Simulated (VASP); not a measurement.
```yaml
crystal:
  lattice:
    - [0.00000, 2.75934, 2.75934]
    - [2.75934, 0.00000, 2.75934]
    - [2.75934, 2.75934, 0.00000]
  atoms:
    - { symbol: Sn, position: [0.50000, 0.50000, 0.50000] }
    - { symbol: P, position: [0.00000, 0.00000, 0.00000] }
```

The numbers are results of PBEsol GGA, VASP's PBE PAW potentials (set 64) (plane waves; VASP), not measurements. Settings: 480 eV cut-off, 10×10×10 Γ-centred mesh, first-order Methfessel-Paxton smearing of 0.10 eV, potentials Sn_d P.

Each row applies one change to this cell, which was relaxed at other settings and keeps the small stress of the first row; at a fixed cut-off the stress holds a Pulay part, so it need not integrate to ΔE exactly. Stress is in GPa, positive when the cell is compressed.

```tsv
change	ΔE (meV/atom)	σxx	σyy	σzz	largest shear component, with its sign (GPa)
none	0.0	-0.03	-0.03	-0.03	0.00
uniaxial strain of +4.0 % along x	17.5	-5.99	-1.23	-1.23	0.00
biaxial strain of -4.0 % in the xy plane	54.3	10.87	10.87	3.30	0.00
uniaxial strain of -1.5 % along y	3.1	0.48	3.11	0.48	0.00
```

Failed runs are left out, and for metals the shear rows, which the mesh's noise covers.

The structure comes from a computed database's SnP entry (Fm-3m); how it stands against other phases isn't given here. The electron count is odd and the run is not spin-polarised, which forces a metal.
